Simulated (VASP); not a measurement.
AlN (wurtzite): the cohesive energy from VASP (plane waves, PAW) at several levels of theory. Atoms are spin-polarised in a large box without symmetry, with the spin fixed by Hund's rule, and may not be in the lowest state of each functional; no zero-point energy is added.

| level | cohesive energy (eV/atom) | error against measurement |
|---|---|---|
| LDA | 6.69 | +14.3 % |
| PBE | 5.73 | -2.1 % |
| PBEsol | 6.09 | +4.2 % |
| RPBE | 5.33 | -8.9 % |
| PBE-D3(BJ) | 5.99 | +2.5 % |
| revTPSS | 5.69 | -2.8 % |
| SCAN | 5.84 | -0.2 % |

Measured: 5.85 eV/atom at 0 K (as given by CRC Handbook of Chemistry and Physics, Standard Thermodynamic Properties of Chemical Substances; atomisation enthalpy at 298 K (5.806) less the gas atoms' H298-H0 (0.068), plus the solid's thermal (0.021) and zero-point (0.090) energy from a Debye model with theta = 928 K fitted to S(298) = 20.2 J/(mol K); atoms in their measured spin-orbit ground levels; the uncertainty is an estimate of this correction alone).

The cell of the LDA run:

```
AlN
1.0
    1.54582    -2.67743     0.00000
    1.54582     2.67743     0.00000
    0.00000     0.00000     4.95102
Al N
2 2
Cartesian
  1.54582  -0.89248   2.47589
  1.54582   0.89248   0.00038
  1.54582  -0.89248   4.36642
  1.54582   0.89248   1.89091
```

Only levels that ran to the end are used. Left out are those held back, those with too coarse a band path, GW runs whose mesh misses a band edge, hybrids' fits of cells that aren't cubic and levels without matching references; a question may draw on a part of the rest.
